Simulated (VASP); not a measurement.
# NaTaO2 (R-3m) in VASP: a series of runs, part 2 of 2

VASP 6.6.1. The steps go on from the part before.

## Step 3: Single point, r2SCAN+U, collinear spin, ferromagnetic start

Contents of INCAR:

```
ALGO = Normal ; EDIFF = 1E-6
ENCUT = 520 ; ISIF = 2
ISMEAR = 0 ; ISPIN = 2
LASPH = T ; LCHARG = T
LDAU = T ; LDAUJ = 0 0 0
LDAUL = -1 2 -1 ; LDAUPRINT = 1
LDAUTYPE = 2 ; LDAUU = 0 5 0
LELF = T ; LMAXMIX = 4
LMIXTAU = T ; LORBIT = 11
LREAL = F ; LVHAR = T
LWAVE = F ; MAGMOM = 0.5 0 0 0
METAGGA = R2SCAN ; NBANDS = 27
NELM = 100 ; PREC = Accurate
SIGMA = 0.05
```

Contents of KPOINTS:

```
k-points
0
Gamma
  7 7 7
```

Contents of POSCAR:

```
NaTaO2
1.0
    1.5571835500      0.8990403400      5.6531705200
   -1.5571835500      0.8990403400      5.6531705200
    0.0000000000     -1.7980806900      5.6531705200
Na Ta O
1 1 2
Direct
    0.5000000000      0.5000000000      0.5000000000
    0.0000000000      0.0000000000      0.0000000000
    0.2667000000      0.2667000000      0.2667000000
    0.7333000000      0.7333000000      0.7333000000
```

Potentials or basis: VASP PAW PBE potentials, release 64 (Na_pv, Ta_pv, O).

Started as:

```console
cat potpaw_PBE.64/Na_pv/POTCAR potpaw_PBE.64/Ta_pv/POTCAR potpaw_PBE.64/O/POTCAR > POTCAR
mpirun -np 1 vasp_std > vasp.out
```

OUTCAR:

```text
EDIFF = 1E-6
   ENCUT = 520
   ISIF = 2
   ISMEAR = 0
   ISPIN = 2
   LASPH = T
   LORBIT = 11
   LREAL = F
   METAGGA = R2SCAN
   NELM = 100
   PREC = Accurate

 ion  position               nearest neighbor table
   1  0.500  0.500  0.500-
   2  0.000  0.000  0.000-   4 2.12   4 2.12   3 2.12   3 2.12   4 2.12   3 2.12
   3  0.267  0.267  0.267-   2 2.12   2 2.12   2 2.12
   4  0.733  0.733  0.733-   2 2.12   2 2.12   2 2.12

  LATTYP: Found a trigonal (rhomboedric) cell.
 ALAT       =     5.9322365993
 COS(alpha) =     0.8621925543

  Lattice vectors:

 A1 = (   1.5571835500,   0.8990403400,   5.6531705200)
 A2 = (  -1.5571835500,   0.8990403400,   5.6531705200)
 A3 = (   0.0000000000,  -1.7980806900,   5.6531705200)

Analysis of symmetry for initial positions (statically):
=====================================================================
 Subroutine PRICEL returns:
 Original cell was already a primitive cell.

 Routine SETGRP: Setting up the symmetry group for a
 trigonal (rhombohedral) supercell.

 Subroutine GETGRP returns: Found 12 space group operations
 (whereof 12 operations were pure point group operations)
 out of a pool of 12 trial point group operations.

The static configuration has the point symmetry D_3d.

Analysis of symmetry for dynamics (positions and initial velocities):
=====================================================================
 Subroutine PRICEL returns:
 Original cell was already a primitive cell.

 Routine SETGRP: Setting up the symmetry group for a
 trigonal (rhombohedral) supercell.

 Subroutine GETGRP returns: Found 12 space group operations
 (whereof 12 operations were pure point group operations)
 out of a pool of 12 trial point group operations.

The dynamic configuration has the point symmetry D_3d.

Analysis of structural, dynamic, and magnetic symmetry:
=====================================================================
 Subroutine PRICEL returns:
 Original cell was already a primitive cell.

 Routine SETGRP: Setting up the symmetry group for a
 trigonal (rhombohedral) supercell.

 Subroutine GETGRP returns: Found 12 space group operations
 (whereof 12 operations were pure point group operations)
 out of a pool of 12 trial point group operations.

The overall configuration has the point symmetry D_3d.

 Subroutine INISYM returns: Found 12 space group operations
 (whereof 12 operations are pure point group operations),
 and found     1 'primitive' translations

----------------------------------------------------------------------------------------

[... 129 lines left out ...]
   LEPSILON=     F    determine dielectric tensor
   LRPA    =     F    only Hartree local field effects (RPA)
 spin polarized calculation
 Gauss-broadening in eV      SIGMA  =   0.05
  energy-cutoff  :      520.00
  volume of cell :       47.49
 maximum number of plane-waves:      1298
 NGX is ok and might be reduce to    48
   NGX = 21   NGY = 21   NGZ = 21

atom =   2  type =  2  l = 2

 onsite density matrix

spin component  1

  0.2475  0.0000  0.0000 -0.0820 -0.0000
  0.0000  0.2710 -0.0000 -0.0000 -0.0820
  0.0000 -0.0000  0.2239 -0.0000  0.0000
 -0.0820 -0.0000 -0.0000  0.2710 -0.0000
 -0.0000 -0.0820  0.0000 -0.0000  0.2475

spin component  2

  0.2126  0.0000  0.0000 -0.0475 -0.0000
  0.0000  0.2322 -0.0000 -0.0000 -0.0475
  0.0000 -0.0000  0.1452 -0.0000  0.0000
 -0.0475 -0.0000 -0.0000  0.2322 -0.0000
 -0.0000 -0.0475  0.0000 -0.0000  0.2126

 occupancies and eigenvectors

  o =  0.1452  v =  0.0000  0.0000  0.0000  0.0000  0.0000  0.0000  0.0000 -1.0000 -0.0000  0.0000      0.0000  0.0000  0.0000  0.0000  0.0000  0.0000  0.0000  0.0000  0.0000  0.0000
  o =  0.1739  v =  0.0000  0.0000  0.0000  0.0000  0.0000 -0.7751  0.0000  0.0000 -0.6318 -0.0000      0.0000  0.0000  0.0000  0.0000  0.0000  0.0000  0.0000  0.0000  0.0000  0.0000
  o =  0.1739  v =  0.0000  0.0000  0.0000  0.0000  0.0000  0.0000  0.6318  0.0000 -0.0000  0.7751      0.0000  0.0000  0.0000  0.0000  0.0000  0.0000  0.0000  0.0000  0.0000  0.0000
  o =  0.1764  v = -0.7557  0.0000  0.0000 -0.6549 -0.0000  0.0000  0.0000  0.0000  0.0000  0.0000      0.0000  0.0000  0.0000  0.0000  0.0000  0.0000  0.0000  0.0000  0.0000  0.0000
  o =  0.1764  v =  0.0000 -0.6549  0.0000  0.0000 -0.7557  0.0000  0.0000  0.0000  0.0000  0.0000      0.0000  0.0000  0.0000  0.0000  0.0000  0.0000  0.0000  0.0000  0.0000  0.0000
  o =  0.2239  v =  0.0000 -0.0000 -1.0000 -0.0000 -0.0000  0.0000  0.0000  0.0000  0.0000  0.0000      0.0000  0.0000  0.0000  0.0000  0.0000  0.0000  0.0000  0.0000  0.0000  0.0000
  o =  0.2710  v =  0.0000  0.0000  0.0000  0.0000  0.0000 -0.6318  0.0000 -0.0000  0.7751  0.0000      0.0000  0.0000  0.0000  0.0000  0.0000  0.0000  0.0000  0.0000  0.0000  0.0000
  o =  0.2710  v =  0.0000  0.0000  0.0000  0.0000  0.0000  0.0000 -0.7751  0.0000  0.0000  0.6318      0.0000  0.0000  0.0000  0.0000  0.0000  0.0000  0.0000  0.0000  0.0000  0.0000
  o =  0.3421  v = -0.6549  0.0000 -0.0000  0.7557  0.0000  0.0000  0.0000  0.0000  0.0000  0.0000      0.0000  0.0000  0.0000  0.0000  0.0000  0.0000  0.0000  0.0000  0.0000  0.0000
  o =  0.3421  v =  0.0000  0.7557 -0.0000  0.0000 -0.6549  0.0000  0.0000  0.0000  0.0000  0.0000      0.0000  0.0000  0.0000  0.0000  0.0000  0.0000  0.0000  0.0000  0.0000  0.0000

 number of electron      29.9999998 magnetization       0.2689804

 Free energy of the ion-electron system (eV)
  ---------------------------------------------------
  ext. energy  EPLUGINS =         0.00000000
  ---------------------------------------------------
  free energy    TOTEN  =       -67.68931020 eV

  energy without entropy =      -67.68651787  energy(sigma->0) =      -67.68791404

 E-fermi :   7.2073     XC(G=0): -11.8197

 val. band max:        7.2055514807   @ k =  -0.1429   0.1429   0.0000
 cond. band min:       7.2110083598   @ k =   0.1429   0.0000   0.0000
 fundamental gap:      0.0054568791
 Fermi energy:         7.2073063493

 spin component 1

 k-point     1 :       0.0000    0.0000    0.0000
  band No.  band energies     occupation
      1     -31.5987      1.00000
      2     -31.2055      1.00000
      3     -31.2055      1.00000
      4     -20.1424      1.00000
      5     -20.0713      1.00000
      6     -20.0713      1.00000
[... 1433 lines left out ...]
     26      20.1569      0.00000
     27      21.4086      0.00000

 [... further k-points ...]

------------------------ aborting loop because EDIFF is reached ----------------------------------------

  FORCE on cell =-STRESS in cart. coord.  units (eV):
  Direction    XX          YY          ZZ          XY          YZ          ZX
  --------------------------------------------------------------------------------------
  -------------------------------------------------------------------------------------
  Total        1.6093334      1.6093334      3.6179015      0.0000000     -0.0000000      0.0000000
  in kB       54.2993054     54.2993055    122.0688902      0.0000000     -0.0000001      0.0000000
  external PRESSURE =      76.8891670 kB  Pullay stress =       0.0000000 kB

 VOLUME and BASIS-vectors are now :
 -----------------------------------------------------------------------------
  energy-cutoff  :      520.00
  volume of cell :       47.49
      direct lattice vectors                 reciprocal lattice vectors
     1.557183550  0.899040340  5.653170520     0.321092526  0.185382856  0.058963962
    -1.557183550  0.899040340  5.653170520    -0.321092526  0.185382856  0.058963962
     0.000000000 -1.798080690  5.653170520     0.000000000 -0.370765712  0.058963962

 POSITION                                       TOTAL-FORCE (eV/Angst)
 -----------------------------------------------------------------------------------
      0.00000     -0.00000      8.47976         0.000000      0.000000      0.000000
      0.00000      0.00000      0.00000        -0.000000      0.000000      0.000000
      0.00000     -0.00000      4.52310        -0.000000      0.000000     -2.595245
      0.00000     -0.00000     12.43641        -0.000000     -0.000000      2.595245
 -----------------------------------------------------------------------------------
    total drift:                                0.000000      0.000000     -0.000000

  FREE ENERGIE OF THE ION-ELECTRON SYSTEM (eV)
  ---------------------------------------------------
  free  energy   TOTEN  =       -67.6893102013 eV

  energy  without entropy=      -67.6865178732  energy(sigma->0) =      -67.68791404

 total charge

# of ion       s       p       d       tot
------------------------------------------
    1        0.051   5.989   0.000   6.040
    2        0.296   6.216   2.251   8.762
    3        1.559   3.536   0.000   5.095
    4        1.559   3.536   0.000   5.095
--------------------------------------------------
tot          3.464  19.278   2.251  24.992

 magnetization (x)

# of ion       s       p       d       tot
------------------------------------------
    1       -0.001   0.000   0.000  -0.001
    2        0.004   0.001   0.223   0.228
    3        0.000  -0.005   0.000  -0.005
    4        0.000  -0.005   0.000  -0.005
--------------------------------------------------
tot          0.003  -0.010   0.223   0.216
```

It took 15 min on 1 thread of Intel Xeon 6975P-C (Granite Rapids), shared host; peak memory 0.51 GiB.

What came out:

```
Free energy                                           : -67.6893 eV
Pressure                                              : 7.7 GPa
Largest force                                         : 2.595 eV/Å
Band gap on the k mesh                                : none (metal or under the smearing width)
Net moment                                            : 0.27 μB per cell
Site moments                                          : Na -0.00; Ta +0.23; O -0.01 μB
Valence electrons inside the program's atomic spheres : Na 6.04; Ta 8.76; O 5.09
```

Forces on the atoms (eV/Å):
```
Na   0.000  0.000  0.000
Ta   0.000  0.000  0.000
O    0.000  0.000 -2.595
O    0.000  0.000  2.595
```

Eigenvalues of the final occupation matrices:
```tsv
site	spin	trace	eigenvalues
site 2 d	1	1.26	0.18 0.18 0.22 0.34 0.34
site 2 d	2	1.03	0.15 0.17 0.17 0.27 0.27
```

Caveat: the PAW data sets were made with another functional, which shifts forces and pressure a little. Spin-orbit coupling is left out, which matters for the levels of Ta.

## Step 4: Single point, r2SCAN+U, collinear spin, zero start

Contents of INCAR:

```
SYSTEM = NaTaO2
PREC = Accurate
ENCUT = 520
EDIFF = 1E-6
ISMEAR = 0
SIGMA = 0.05
LREAL = .FALSE.
LASPH = .TRUE.
NELM = 80
ALGO = Normal
ISIF = 2
LWAVE = .FALSE.
LCHARG = .TRUE.
ISPIN = 2
MAGMOM = 0 0 0 0
LORBIT = 11
LMAXMIX = 4
LDAU = .TRUE.
LDAUTYPE = 2
LDAUL = -1 2 -1
LDAUU = 0 5 0
LDAUJ = 0 0 0
LDAUPRINT = 1
METAGGA = R2SCAN
LMIXTAU = .TRUE.
LELF = .TRUE.
LVHAR = .TRUE.
NBANDS = 27
```

Contents of KPOINTS:

```
regular mesh
0
G
  7 7 7
  0 0 0
```

POSCAR is that of step 3.

Started as:

```console
cat potpaw_PBE.64/Na_pv/POTCAR potpaw_PBE.64/Ta_pv/POTCAR potpaw_PBE.64/O/POTCAR > POTCAR
mpirun -np 1 vasp_std > vasp.out
```

It took 17 min on 1 thread of Intel Xeon 6975P-C (Granite Rapids), shared host; peak memory 0.51 GiB.

The run converged. Its results:

```yaml
Free_energy: -67.6885 eV
Pressure: 7.7 GPa
Largest_force: 2.613 eV/Å
Band_gap_on_the_k_mesh: none (metal or under the smearing width)
Net_moment: -0.19 μB per cell
Site_moments: Na +0.00; Ta -0.16; O +0.00 μB
Valence_electrons_inside_the_program's_atomic_spheres: Na 6.04; Ta 8.76; O 5.09
```

Forces in eV/Å, atoms in the order of the input:
```
Na   0.000  0.000  0.000
Ta   0.000  0.000  0.000
O    0.000  0.000 -2.613
O    0.000  0.000  2.613
```

Stress tensor (GPa, compression positive):
```
 5.41  0.00  0.00
 0.00  5.41  0.00
 0.00  0.00 12.28
```

Levels at points of the mesh, in eV from the Fermi level:
Spin up:
```
           k point  band 11  band 12  band 13  band 14  band 15  band 16  band 17  band 18  band 19  band 20
(0.00, 0.00, 0.00)    -8.29    -6.51    -6.01    -6.01    -0.70    -0.08    -0.08     1.32     4.11     4.85
```
Spin down:
| k point | band 12 | band 13 | band 14 | band 15 | band 16 | band 17 | band 18 | band 19 |
| --- | --- | --- | --- | --- | --- | --- | --- | --- |
| (0.00, 0.00, 0.00) | -6.52 | -5.99 | -5.99 | -0.77 | -0.49 | -0.49 | 0.90 | 4.03 |

Eigenvalues of the final occupation matrices:
| site | spin | trace | eigenvalues |
| --- | --- | --- | --- |
| site 2 d | 1 | 1.07 | 0.14 0.17 0.17 0.29 0.29 |
| site 2 d | 2 | 1.23 | 0.18 0.18 0.20 0.34 0.34 |

Caveat: the PAW data sets were made with another functional, which shifts forces and pressure a little. Spin-orbit coupling is left out, which matters for the levels of Ta.

## Step 5: Single point, r2SCAN+U, collinear spin, random start

Contents of INCAR:

```
  ALGO = Normal
  EDIFF = 1E-6
  ENCUT = 520
  ISIF = 2
  ISMEAR = 0
  ISPIN = 2
  LASPH = True
  LCHARG = False
  LDAU = True
  LDAUJ = 0 0 0
  LDAUL = -1 2 -1
  LDAUPRINT = 1
  LDAUTYPE = 2
  LDAUU = 0 5 0
  LMAXMIX = 4
  LMIXTAU = True
  LORBIT = 11
  LREAL = False
  LWAVE = False
  MAGMOM = 0.03 0 0 0
  METAGGA = R2SCAN
  NBANDS = 27
  NELM = 80
  PREC = Accurate
  SIGMA = 0.05
```

Contents of KPOINTS:

```
k-points
0
Gamma
  7 7 7
```

POSCAR is that of step 4.

Started as:

```console
cat potpaw_PBE.64/Na_pv/POTCAR potpaw_PBE.64/Ta_pv/POTCAR potpaw_PBE.64/O/POTCAR > POTCAR
mpirun -np 1 vasp_std > vasp.out
```

Wall time 14 min (1 thread of Intel Xeon 6975P-C (Granite Rapids), shared host); peak memory 0.5 GiB.

It converged, with:

| Property | Result |
| --- | --- |
| Free energy | -67.6776 eV |
| Pressure | 7.6 GPa |
| Largest force | 2.574 eV/Å |
| Band gap on the k mesh | none (metal or under the smearing width) |
| Net moment | 0.00 μB per cell |
| Valence electrons inside the program's atomic spheres | Na 6.04; Ta 8.76; O 5.09 |

Forces in eV/Å, atoms in the order of the input:
```
Na   0.000  0.000  0.000
Ta   0.000  0.000  0.000
O    0.000  0.000 -2.574
O    0.000  0.000  2.574
```

Stress tensor (GPa, compression positive):
```
 5.31  0.00  0.00
 0.00  5.31  0.00
 0.00  0.00 12.14
```

Levels at points of the mesh, in eV from the Fermi level:
Spin up:
```csv
k point,band 13,band 14,band 15,band 16,band 17,band 18
"(0.00, 0.00, 0.00)",-6.13,-6.13,-0.86,-0.40,-0.40,0.91
```
Spin down:
| k point | band 13 | band 14 | band 15 | band 16 | band 17 | band 18 |
| --- | --- | --- | --- | --- | --- | --- |
| (0.00, 0.00, 0.00) | -6.13 | -6.13 | -0.86 | -0.38 | -0.38 | 0.90 |

Eigenvalues of the final occupation matrices:
| site | spin | trace | eigenvalues |
| --- | --- | --- | --- |
| site 2 d | 1 | 1.15 | 0.18 0.18 0.18 0.31 0.31 |
| site 2 d | 2 | 1.14 | 0.18 0.18 0.19 0.30 0.30 |

Caveat: the PAW data sets were made with another functional, which shifts forces and pressure a little. Spin-orbit coupling is left out, which matters for the levels of Ta.

## Step 6: Single point, r2SCAN+U, collinear spin, ferromagnetic start

Contents of INCAR:

```
SYSTEM = NaTaO2
ALGO = Normal
EDIFF = 1E-6
ENCUT = 520
ISIF = 2
ISMEAR = 0
ISPIN = 2
LASPH = .True.
LCHARG = .True.
LDAU = .True.
LDAUJ = 0 0 0
LDAUL = -1 2 -1
LDAUPRINT = 1
LDAUTYPE = 2
LDAUU = 0 5 0
LELF = .True.
LMAXMIX = 4
LMIXTAU = .True.
LORBIT = 11
LREAL = .False.
LVHAR = .True.
LWAVE = .False.
MAGMOM = 0.5 0 0 0
METAGGA = R2SCAN
NBANDS = 27
NELM = 60
NUPDOWN = 3
PREC = Accurate
SIGMA = 0.05
```

Contents of KPOINTS:

```
k-points
0
Gamma
  7 7 7
  0 0 0
```

POSCAR is that of step 5.

Potentials or basis: VASP PAW PBE potentials, release 64 (Na_pv, Ta_pv, O).

Started as:

```console
cat potpaw_PBE.64/Na_pv/POTCAR potpaw_PBE.64/Ta_pv/POTCAR potpaw_PBE.64/O/POTCAR > POTCAR
mpirun -np 1 vasp_std > vasp.out
```

It took 12 min on 1 thread of Intel Xeon 6975P-C (Granite Rapids), shared host; peak memory 0.5 GiB.

Results (log left out):

- Free energy: -64.9033 eV
- Pressure: 26.5 GPa
- Largest force: 2.746 eV/Å
- Net moment: 3.00 μB per cell
- Site moments: Na +0.01; Ta +1.72; O +0.32 μB
- Valence electrons inside the program's atomic spheres: Na 6.05; Ta 9.00; O 5.07

Forces on the atoms (eV/Å):
```
Na   0.000  0.000  0.000
Ta   0.000  0.000  0.000
O    0.000  0.000 -2.746
O    0.000  0.000  2.746
```

Stress tensor (GPa, compression positive):
```
32.42  0.00  0.00
 0.00 32.42  0.00
 0.00  0.00 14.73
```

Eigenvalues of the final occupation matrices:
```tsv
site	spin	trace	eigenvalues
site 2 d	1	2.15	0.16 0.16 0.56 0.56 0.73
site 2 d	2	0.44	0.04 0.04 0.04 0.16 0.16
```

Caveat: the moment is held away from its start; the PAW data sets were made with another functional, which shifts forces and pressure a little; the total moment is fixed, so each spin has its own Fermi level.

## Step 7: Summary

```csv
spin,fixed moment (μB),gap on the mesh (eV),pressure (GPa),moment (μB),largest force (eV/Å)
"collinear, ferromagnetic start",-,none,7.7,0.27,2.60
"collinear, zero start",-,none,7.7,0.19,2.61
"collinear, random start",-,none,7.6,0.00,2.57
"collinear, ferromagnetic start",3,-,26.5,3.00,2.75
```

Alike in all rows: task single point; level r2SCAN+U; potentials or basis VASP PAW PBE potentials, release 64 (Na_pv, Ta_pv, O); Ta d U = 5 eV; cell as given; k mesh 7 × 7 × 7; cutoff (eV) 520; smearing gaussian 0.05 eV.

Every run on the cell as given and a fine mesh finds a metal.

Caveats: the PAW data sets were made with another functional, which shifts forces and pressure a little; the moment is held away from its start (some runs); the total moment is fixed, so each spin has its own Fermi level (some runs).

Absolute energies hang on the potentials; compare differences alone.
